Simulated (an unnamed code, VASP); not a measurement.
## Cross-check of CdRe (CdRe in the Bh ordering) between VASP and the unnamed code

Aim: how closely do two programs agree when they are given the same cell, functional and k mesh? The cell is generated by rule, not measured, and may not be a known phase. The cell is taken from a series of runs on this material, whose earlier steps may have relaxed, scaled, displaced or heated it; both programs get it as it stands.

Program: the unnamed code. Level of theory: plane waves, with VASP 6.6.1 beside it; PBE. Results are calculated unless marked as measured.

The structure was built from a prototype and need not be the compound's stable phase.

## 1. Starting point

Symmetry: P-6m2, No. 187, hexagonal system. The conventional cell has a = 2.825 Å, b = 2.825 Å, c = 4.952 Å, α = 90.00°, β = 90.00°, γ = 120.00°. Cd has 6 Cd at 2.82 Å and 6 Re at 2.96 Å nearest. Nearest to Re lie 6 Re at 2.82 Å and 6 Cd at 2.96 Å. Farther neighbours are not listed.

Structure file:

```cif
data_structure
_symmetry_space_group_name_H-M 'P 1'
_symmetry_Int_Tables_number 1
_cell_length_a 2.8245
_cell_length_b 2.8245
_cell_length_c 4.9521
_cell_angle_alpha 90.000
_cell_angle_beta 90.000
_cell_angle_gamma 120.000
_cell_volume 34.21
loop_
_atom_site_label
_atom_site_type_symbol
_atom_site_fract_x
_atom_site_fract_y
_atom_site_fract_z
_atom_site_occupancy
Cd1 Cd 0.33333 0.66667 0.25000 1
Re2 Re 0.66667 0.33333 0.75000 1
```

## 2. The unnamed code: relaxation of cell and atoms, PBE

The unnamed code runs on its default PAW (the set named soft_2) files.

The relaxed volume is the usual yardstick between codes: in a stiff, nearly cubic crystal its relative difference is about their pressure difference at one cell divided by the bulk modulus.

The input, input.yaml:

```yaml
crystal:
  lattice:
    - [2.8245088372, 0.0, 0.0]
    - [-1.4122544186, 2.4460964062, 0.0]
    - [0.0, 0.0, 4.9521482635]
  atoms:
    - { symbol: Cd, position: [0.3333333333, 0.6666666667, 0.25] }
    - { symbol: Re, position: [0.6666666667, 0.3333333333, 0.75] }
kpoints:
  mp_grid: { grid: [12, 12, 6] }
hamiltonian:
  xc: pbe
scf:
  occupations: { method: gaussian, width: 0.1 }
output:
  forces: true
  stress: true
  eigenvalues: true
relax:
  adjacent_minimum: "off"
  f_tol: 0.005
  max_steps: 80
  cell: { stress_tol: 0.05 }
```

Started as:

```
> dft run input.yaml --threads 4 --pin off --max-ram 8192MiB --backend cpu --events-out ev --progress --plain --runs-dir out
```

Numbers of over 12 decimals in the logs are rounded to 6 here.

Log:

```text
Engine: dft, x86_64-unknown-linux-gnu
Pseudopotentials: kind: paw
Pseudopotential: Cd, paw, valence charge 20, recommended cutoff 420 eV (normal), Cd.paw
Pseudopotential: Re, paw, valence charge 15, recommended cutoff 420 eV (normal), Re.paw
Functional definition: PBE
  parameter kappa = 0.804
  parameter beta = 0.066725
  exchange = pbe_x(kappa = kappa, mu = beta*pi^2/3)
  correlation = pbe_c(beta = beta)
Crystal: 2 atoms, lattice volume = 34.214 Å³
Basis set: ecut = 420 eV, 677 PW (Γ), exchange–correlation on 40×40×72 points (8 copies of the dense FFT grid, shifted against one another)
Bands: 22, of which v1, the nominal top of the filled ones, is band 18 counted from 1 (17 counted from 0)
Symmetry: 12 space group operations
Space group: P-6m2 (ITA 187), of the structure as read, at distance tolerance 3.2e-5 Å
k-points: 76 of 864 (time reversal used)
Non-local potential: Cd, projectors of the file, l = 0: 3, l = 1: 2, l = 2: 2, l = 3: 1
Non-local potential: Re, projectors of the file, l = 0: 3, l = 1: 2, l = 2: 2, l = 3: 1
PAW form: soft (Blöchl's): semilocal exchange-correlation on the pseudo side does not see the compensation charge
PAW one-centre angular grid: Cd, 590 points (default); XC on 64 Gauss nodes
PAW one-centre angular grid: Re, 590 points (default); XC on 64 Gauss nodes
Initial density: superposition of atomic densities (neutral atoms: chi_scale 0, normalization atom), corrected by the library's trained network
Initial wavefunctions: pseudopotential atomic-orbital guess
Functional: x = pbe(κ = 0.804, μ = 0.219515), c = pbe(β = 0.066725)
SCF iter   1: F=—  HF=-19121.216414 eV  |F-HF|=—  |Δ(HF+E_count)|=         —  Δρ=7.98e-3  dr2=3.49e-2  ethr=1.77e-3  ⟨swp⟩=5.0  Hψ=6436  notcnv=0
preconditioner: auto → Kerker (q_TF=auto, 2.739 Å⁻¹)  [metal: Δε(μ)=0.015 eV  Ē_g=10.555 eV  σ=0.100 eV  W_gap=0.08  n_scr=10 (ndim 8)  ℏωp=27.7 eV  f_vac=0.000  D(μ)=0.97/eV (n_scr^D=2)]
SCF iter   2: F=—  HF=-19121.212414 eV  |F-HF|=—  |Δ(HF+E_count)|=   4.00e-3  Δρ=4.31e-3  dr2=9.42e-3  ethr=9.98e-5  ⟨swp⟩=1.0  Hψ=2280  notcnv=0
SCF iter   3: F=—  HF=-19121.210924 eV  |F-HF|=—  |Δ(HF+E_count)|=   1.49e-3  Δρ=9.45e-4  dr2=5.89e-4  ethr=2.69e-5  ⟨swp⟩=1.6  Hψ=1749  notcnv=0
SCF iter   4: F=—  HF=-19121.210808 eV  |F-HF|=—  |Δ(HF+E_count)|=   1.15e-4  Δρ=3.08e-4  dr2=4.39e-5  ethr=1.68e-6  ⟨swp⟩=2.0  Hψ=1945  notcnv=0
SCF iter   5: F=—  HF=-19121.210809 eV  |F-HF|=—  |Δ(HF+E_count)|=   1.14e-6  Δρ=9.67e-5  dr2=3.83e-6  ethr=1.25e-7  ⟨swp⟩=2.2  Hψ=2504  notcnv=0
SCF iter   6: F=-19121.210809 eV  HF=-19121.210809 eV  |F-HF|=2.20e-9  |Δ(HF+E_count)|=   5.50e-7  Δρ=1.71e-5  dr2=7.52e-8  ethr=2.86e-10  ⟨swp⟩=4.3  Hψ=7178  notcnv=0
SCF 1 converged in 6 iterations: F = -19121.210809 eV  dr2 = 7.52e-8
  greatest PAW one-centre occupation: 1.000 electrons in one spin orbital (limit 2), on the Cd atom at site 0 (counted from 0), in its partial waves of l = 0
relax step   1: F+E_penalty+E_count = -19121.21080882 eV  Δ(F+E_penalty+E_count) = +0.000e0 eV  max|allowed force component| = 4.626e-17 eV/Å  Δτ_max = 0.0000 Å  P = -0.353 GPa  Ω = 34.214 Å³  (6 SCF iters, dr2 threshold 1.00e-7 eV, accepted)
[...]
relax step   2: F+E_penalty+E_count = -19121.20895551 eV  Δ(F+E_penalty+E_count) = +1.853e-3 eV  max|allowed force component| = 1.937e-17 eV/Å  Δτ_max = 0.0000 Å  P = +1.386 GPa  Ω = 33.811 Å³  energy of the carried Pulay correction = +2.855e-4 eV  (6 SCF iters, dr2 threshold 2.00e-7 eV, rejected (line search))
[...]
relax step   3: F+E_penalty+E_count = -19121.21282381 eV  Δ(F+E_penalty+E_count) = -2.015e-3 eV  max|allowed force component| = 0.000e0 eV/Å  Δτ_max = 0.0000 Å  P = -0.384 GPa  Ω = 34.169 Å³  energy of the carried Pulay correction = +3.317e-5 eV  (8 SCF iters, accepted)
[...]
relax step   4: F+E_penalty+E_count = -19121.21296706 eV  Δ(F+E_penalty+E_count) = -1.432e-4 eV  max|allowed force component| = 8.327e-17 eV/Å  Δτ_max = 0.0000 Å  P = +0.139 GPa  Ω = 34.077 Å³  energy of the carried Pulay correction = +9.732e-5 eV  (4 SCF iters, dr2 threshold 2.00e-7 eV, accepted)
[...]
relax step   5: F+E_penalty+E_count = -19121.21296026 eV  Δ(F+E_penalty+E_count) = +6.797e-6 eV  max|allowed force component| = 5.551e-17 eV/Å  Δτ_max = 0.0000 Å  P = -0.001 GPa  Ω = 34.102 Å³  energy of the carried Pulay correction = +7.966e-5 eV  (4 SCF iters, dr2 threshold 5.06e-8 eV, accepted)
[...]
relax step   6: F+E_penalty+E_count = -19121.21287461 eV  Δ(F+E_penalty+E_count) = +8.565e-5 eV  max|allowed force component| = 3.701e-17 eV/Å  Δτ_max = 0.0000 Å  P = -0.000 GPa  Ω = 34.102 Å³  stress off target by 6.88e-4 GPa  SCF on the basis re-selected at this cell (its energy is not comparable with the rows above)  (5 SCF iters)
basis re-selected at this cell: Δ(F+E_penalty+E_count) = +8.565e-5 eV, ΔP = +0.001 GPa vs the last step (what re-selecting the basis moved, of the pressure what is left beyond the Pulay correction that the steps carried, after the strain that the cell walked since its last selection, with what the two solves' SCF thresholds leave and, on support functions, any second-order correction that the steps lacked; it is no m [...]
SCF converged after 5 iterations
Free energy (F): -19121.212875 eV
Harris-Foulkes:  -19121.212875 eV  (|F-HF|=7.28e-12)
Internal energy: -19121.208024 eV  (E = F + TS)
E sigma→0 (E₀):  -19121.210449 eV
Entropy (-TS):   -0.004850 eV (-2.425 meV/atom)
Fermi energy:    19.793560 eV
--- Per-component energies (eV) ---
  E_band       = -426.410651
  E_kinetic    = 1041.930985
  E_local      = -3545.235960  (includes V_loc(G=0)·N_el)
  E_nonlocal   = 81.823610
  E_hartree    = 1599.921401
  E_xc         = -580.097307
  E_vxc        = -525.127923  (∫ρ·V_xc dr)
  E_paw        = -12740.153345  (= ΣΔE_a)
  E_vpaw       = -679.644016  (= ΣTr[D̂ρ^β])
  E_aug_tail   = -0.000061  (compensation charges beyond the density's cutoff)
  E_ewald      = -4979.397346
  E_smearing   = -0.004850  (= −TS)
  E_closure    = 0.000000  (closes the sum)
  Σ components = -19121.212875   (vs F -19121.212875, Δ=0.00e0)
--- Forces (eV/Å), atoms counted from 1 ---
  atom   1  Cd     0.00000000     0.00000000     0.00000000
  atom   2  Re    -0.00000000     0.00000000    -0.00000000
  max |Σ_I F_I| component: 7.40e-17 eV/Å
--- Stress (GPa, compression-positive) ---
        0.000242       0.000000       0.000000
        0.000000       0.000242       0.000000
        0.000000       0.000000      -0.000688
  P = ⅓ Tr σ = -0.0001 GPa (-0.001 kbar)
--- Band table (eV; the first three rows and the last of 76) ---
  k-point 0: bands = [... 14 lower, 15.0005, 17.7742, 18.7725, 18.7725, 21.2623, 21.2623, 23.2121, 33.4607]
  k-point 1: bands = [... 14 lower, 14.6202, 17.3063, 18.7888, 18.7888, 21.2582, 21.2582, 24.3015, 32.9103]
  k-point 2: bands = [... 14 lower, 13.5298, 16.8024, 18.8229, 18.8229, 21.2480, 21.2480, 26.5301, 32.0332]
  k-point 75: bands = [... 14 lower, 17.1806, 17.5888, 18.1046, 19.8024, 21.6186, 24.3431, 25.3772, 25.9853]
--- Relaxed structure (5 steps of the walk, 4 accepted, 1 SCFs on fresh bases) ---
  F+E_penalty+E_count = -19121.21287461 eV   max|allowed force component| = 3.701e-17 eV/Å   (the final SCF, on the basis selected at the relaxed cell)
  cell:  # Å, volume = 34.1020 Å³
    - [2.831393, 0, 0.0]
    - [-1.415697, 2.452059, 0.0]
    - [0.0, 0.0, 4.911893]
  atoms:
    - { symbol: Cd, position: [0.333333, 0.666667, 0.250000] }
    - { symbol: Re, position: [0.666667, 0.333333, 0.750000] }
```

Run time: 4.9 s. Hardware: 4 threads of Intel Xeon Platinum 8559C (Emerald Rapids), shared host; peak memory 0.47 GiB.

## 3. VASP: relaxation of cell and atoms, PBE

The same cell, functional, mesh and smearing now go to VASP, with its own data sets.

Lines of VASP's logs that name or quote its potential files are left out.

The input, INCAR:

```
PREC = Accurate ; ENCUT = 600
EDIFF = 1E-6 ; ISMEAR = 0
SIGMA = 0.1 ; LREAL = False
LASPH = True ; NELM = 60
ALGO = Normal ; ISIF = 3
LWAVE = False ; LCHARG = False
GGA = PE ; IBRION = 2
NSW = 100 ; EDIFFG = -0.005
```

The input, POSCAR:

```
CdRe
1.0
    2.8245088372      0.0000000000      0.0000000000
   -1.4122544186      2.4460964062      0.0000000000
    0.0000000000      0.0000000000      4.9521482635
Cd Re
1 1
Direct
    0.3333333333      0.6666666667      0.2500000000
    0.6666666667      0.3333333333      0.7500000000
```

The input, KPOINTS:

```
Automatic mesh
0
Gamma
  12 12 6
```

PAW data sets: Cd and Re (PBE family, release 64).

Started as:

```
> mpirun -np 1 vasp_std > vasp.out
```

Log:

```text
[banner, memory and clock lines left out]
POSCAR found type information on POSCAR CdRe
 POSCAR found :  2 types and       2 ions
 LDA part: xc-table for (Slater+PW92), standard interpolation
 POSCAR, INCAR and KPOINTS ok, starting setup
 FFT: planning ... GRIDC
 FFT: planning ... GRID_SOFT
 FFT: planning ... GRID
 WAVECAR not read
 entering main loop
N       E                     dE             d eps       ncg     rms          rms(c)
DAV:   1     0.969050594245E+02    0.96905E+02   -0.10509E+04  3200   0.183E+03
DAV:   2    -0.102288195972E+02   -0.10713E+03   -0.10293E+03  3184   0.433E+02
DAV:   3    -0.126748127609E+02   -0.24460E+01   -0.24308E+01  2824   0.681E+01
DAV:   4    -0.127261755761E+02   -0.51363E-01   -0.50239E-01  2773   0.474E+00
DAV:   5    -0.127265402982E+02   -0.36472E-03   -0.36459E-03  2773   0.499E-01    0.209E+01
DAV:   6    -0.120251177885E+02    0.70142E+00   -0.10051E+00  3294   0.210E+01    0.910E+00
DAV:   7    -0.118389043287E+02    0.18621E+00   -0.47270E-01  3325   0.125E+01    0.239E+00
DAV:   8    -0.118305239157E+02    0.83804E-02   -0.27454E-02  3036   0.208E+00    0.511E-01
DAV:   9    -0.118297670059E+02    0.75691E-03   -0.21947E-03  3360   0.103E+00    0.267E-01
DAV:  10    -0.118297411740E+02    0.25832E-04   -0.25698E-04  2735   0.245E-01    0.499E-02
DAV:  11    -0.118297450882E+02   -0.39142E-05   -0.31800E-05  3018   0.741E-02    0.150E-02
DAV:  12    -0.118297449565E+02    0.13163E-06   -0.10723E-06  1237   0.231E-02
   1 F= -.11829745E+02 E0= -.11827319E+02  d E =-.118297E+02
[...]
2 F= -.11831190E+02 E0= -.11828602E+02  d E =-.144520E-02
[...]
3 F= -.11831348E+02 E0= -.11828809E+02  d E =-.160285E-02
[...]
4 F= -.11831347E+02 E0= -.11828810E+02  d E =-.160216E-02
[...]
5 F= -.11831309E+02 E0= -.11828782E+02  d E =0.376592E-04
       N       E                     dE             d eps       ncg     rms          rms(c)
DAV:   1    -0.118318913552E+02   -0.58220E-03   -0.15153E-02  2588   0.434E+00    0.230E-01
DAV:   2    -0.118314292639E+02    0.46209E-03   -0.13129E-03  2727   0.680E-01    0.851E-02
DAV:   3    -0.118313844344E+02    0.44829E-04   -0.12377E-04  3315   0.210E-01    0.471E-02
DAV:   4    -0.118313775206E+02    0.69138E-05   -0.51209E-06  2362   0.299E-02    0.267E-02
DAV:   5    -0.118313739692E+02    0.35514E-05   -0.18175E-06  1561   0.300E-02    0.480E-03
DAV:   6    -0.118313739468E+02    0.22385E-07   -0.49552E-07  1003   0.166E-02
   6 F= -.11831374E+02 E0= -.11828841E+02  d E =-.268296E-04
[... lines that VASP prints between these steps are left out, but for these:]
 ZBRENT: interpolating
 reached required accuracy - stopping structural energy minimisation
```

OUTCAR, selected parts (step 3):

```text
 ion  position               nearest neighbor table
   1  0.333  0.667  0.250-   2 2.96   2 2.96   2 2.96   2 2.96   2 2.96   2 2.96
   2  0.667  0.333  0.750-   1 2.96   1 2.96   1 2.96   1 2.96   1 2.96   1 2.96

----------------------------------------------------------------------------------------

  volume of cell :      34.2145

  direct lattice vectors                    reciprocal lattice vectors
     2.824508837  0.000000000  0.000000000     0.354043856  0.204407316  0.000000000
    -1.412254419  2.446096406  0.000000000     0.000000000  0.408814631  0.000000000
     0.000000000  0.000000000  4.952148263     0.000000000  0.000000000  0.201932565

 Following reciprocal coordinates:
            Coordinates               Weight
  0.000000  0.000000  0.000000      1.000000
  0.083333  0.000000  0.000000      6.000000
  0.166667  0.000000  0.000000      6.000000
  0.250000  0.000000  0.000000      6.000000
  0.333333  0.000000  0.000000      6.000000
  0.416667  0.000000  0.000000      6.000000
  0.500000  0.000000  0.000000      3.000000
  0.083333  0.083333  0.000000      6.000000
  0.166667  0.083333  0.000000     12.000000
  0.250000  0.083333  0.000000     12.000000
  0.333333  0.083333  0.000000     12.000000
  0.416667  0.083333  0.000000     12.000000
  0.166667  0.166667  0.000000      6.000000
  0.250000  0.166667  0.000000     12.000000
  0.333333  0.166667  0.000000     12.000000
  0.416667  0.166667  0.000000      6.000000
  0.250000  0.250000  0.000000      6.000000
  0.333333  0.250000  0.000000     12.000000
  0.333333  0.333333  0.000000      2.000000
  0.000000  0.000000  0.166667      2.000000
  0.083333  0.000000  0.166667     12.000000
  0.166667  0.000000  0.166667     12.000000
  0.250000  0.000000  0.166667     12.000000
  0.333333  0.000000  0.166667     12.000000
 [... further k-points ...]
[...]
2      -3.8868      2.00000
      3      -3.7507      2.00000
      4      -3.2625      2.00000
      5      -3.2080      2.00000
      6      -1.5410      2.00000
      7       2.0825      2.00000
      8       2.4047      2.00000
      9       3.8484      2.00000
     10       6.0999      0.00000
     11       7.0667      0.00000
     12       9.1040      0.00000
     13       9.5148      0.00000

 k-point    11 :       0.3333    0.0833    0.0000
  band No.  band energies     occupation
      1      -4.7563      2.00000
      2      -4.1174      2.00000
      3      -3.4962      2.00000
      4      -3.3349      2.00000
      5      -2.9149      2.00000
      6      -0.1568      2.00000
      7       1.9341      2.00000
      8       2.1191      2.00000
      9       4.7064      2.00000
     10       5.8669      0.00000
     11       7.9002      0.00000
     12       9.8175      0.00000
     13      10.7316      0.00000

 k-point    12 :       0.4167    0.0833    0.0000
  band No.  band energies     occupation
      1      -4.8621      2.00000
      2      -4.2434      2.00000
      3      -3.3763      2.00000
      4      -3.3591      2.00000
      5      -2.7350      2.00000
      6       0.7034      2.00000
      7       1.9604      2.00000
      8       2.3771      2.00000
      9       4.5880      2.00000
     10       5.7361      0.00000
     11       8.3759      0.00000
     12       9.5457      0.00000
     13      11.6551      0.00000

 k-point    13 :       0.1667    0.1667    0.0000
  band No.  band energies     occupation
      1      -4.3029      2.00000
      2      -4.0196      2.00000
      3      -3.8178      2.00000
      4      -3.3446      2.00000
      5      -3.2891      2.00000
      6      -1.6388      2.00000
      7       2.5219      2.00000
      8       2.6807      2.00000
      9       2.9851      2.00000
     10       5.9498      0.00000
     11       7.0034      0.00000
     12       9.1425      0.00000
     13       9.4602      0.00000

 [... further k-points ...]

------------------------ aborting loop because EDIFF is reached ----------------------------------------

  FORCE on cell =-STRESS in cart. coord.  units (eV):
  Direction    XX          YY          ZZ          XY          YZ          ZX
  --------------------------------------------------------------------------------------
  augment    41.81564    41.81564    42.74926     0.00000    -0.00000     0.00000
  -------------------------------------------------------------------------------------
  Total        0.0096529      0.0096529     -0.0004145      0.0000000      0.0000000      0.0000000
  in kB        0.4526309      0.4526309     -0.0194371      0.0000000      0.0000000      0.0000000
  external PRESSURE =       0.2952749 kB  Pullay stress =       0.0000000 kB

 VOLUME and BASIS-vectors are now :
 -----------------------------------------------------------------------------
  energy-cutoff  :      600.00
  volume of cell :       34.17
      direct lattice vectors                 reciprocal lattice vectors
     2.832082603 -0.000000000  0.000000000     0.353097046  0.203860674  0.000000000
    -1.416041302  2.452655480 -0.000000000     0.000000000  0.407721349  0.000000000
    -0.000000000 -0.000000000  4.919076675     0.000000000  0.000000000  0.203290184

 POSITION                                       TOTAL-FORCE (eV/Angst)
 -----------------------------------------------------------------------------------
     -0.00000      1.63510      1.22977        -0.000000     -0.000000      0.000000
      1.41604      0.81755      3.68931         0.000000      0.000000     -0.000000
 -----------------------------------------------------------------------------------
    total drift:                                0.000000     -0.000000     -0.000000

  FREE ENERGIE OF THE ION-ELECTRON SYSTEM (eV)
  ---------------------------------------------------
  free  energy   TOTEN  =       -11.8313739468 eV

  energy  without entropy=      -11.8263079411  energy(sigma->0) =      -11.82884094

 reached required accuracy - stopping structural energy minimisation

[... 11 further parts left out ...]
```

CONTCAR:

```
CdRe
   1.00000000000000
     2.8320826031259538   -0.0000000000000000    0.0000000000000000
    -1.4160413015629769    2.4526554798939615   -0.0000000000000000
    -0.0000000000000000   -0.0000000000000000    4.9190766746580517
  Cd              Re
     1     1
Direct
     0.3333333332999970    0.6666666667000030    0.2500000000000000
     0.6666666667000030    0.3333333332999970    0.7500000000000000
```

## 4. Differences

Known differences besides the potentials themselves: the data sets hold 35 valence electrons in the unnamed code (on its default PAW (the set named soft_2) files) and 19 in VASP; the cutoff is 420 eV in the unnamed code and 600 eV in VASP; the unnamed code adds a Pulay correction to the stress that steers its cell, VASP none. Total energies have different zeros and are not compared.

Both answers:

```tsv
quantity	unnamed code	VASP	difference
volume (Å³)	34.10	34.17	-0.19 %
edge a after relaxation, in the typed setting (Å)	2.831	2.832	-0.02 %
edge c after relaxation, in the typed setting (Å)	4.912	4.919	-0.15 %
```

## 5. Summary of results

```
difference in volume (relaxation of cell and atoms, PBE) : -0.19 %
```

What this shows: The difference in volume is -0.19 % (relaxation of cell and atoms, PBE), within the 1.2 % picked in this series as the mark of a large difference, as far as the stopping tolerances let one tell. The data sets hold unlike numbers of valence electrons (35 in the unnamed code and 19 in VASP), so part of the differences may come from the potentials. How closely two codes agree says nothing of how well the functional describes the real material.

[Lines on the potential files, build, host, timing and source positions are cut from VASP's logs without a mark.]

[Logs are printed without paths, hosts, clocks, repeated set-up lines and the standing remarks that a program may print on its own settings, such as how far it seeks lower states.]

[Hosts, paths, dates, database ids (printed as entryN), source tags and the programs' standing remarks are cut or masked in the printed files.]

[VASP runs that did not converge can be left out without a line of their own.]
